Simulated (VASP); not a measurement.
Bulk BAs (zinc blende) strained as in a (110) film, with no vacuum or surfaces. The strain is along the cubic cell edge that lies in the plane; the other in-plane axis, along a face diagonal, is held at its unstrained length. Normal axis and ions relaxed with PBEsol. Gaps from mBJ with SOC in VASP (PAW), over mesh and path in the film cell's folded zone.

| strain (%) | gap (eV) |
|---|---|
| -1 | 1.514 |
| +1 | 1.624 |

Question: Take the line through the two rows and predict the gap at -2 %.

Answer: The slope is 0.055 eV per cent, which gives 1.569 + (0.055)(-2) = 1.46 eV. The run gave 1.34 eV, -0.12 eV from the line, so the dependence isn't linear over this range; another valley or band may have taken over.

Runs of the series that failed, ran out of time, didn't relax or are held back are left out.

The compound is BAs in the zinc blende structure.
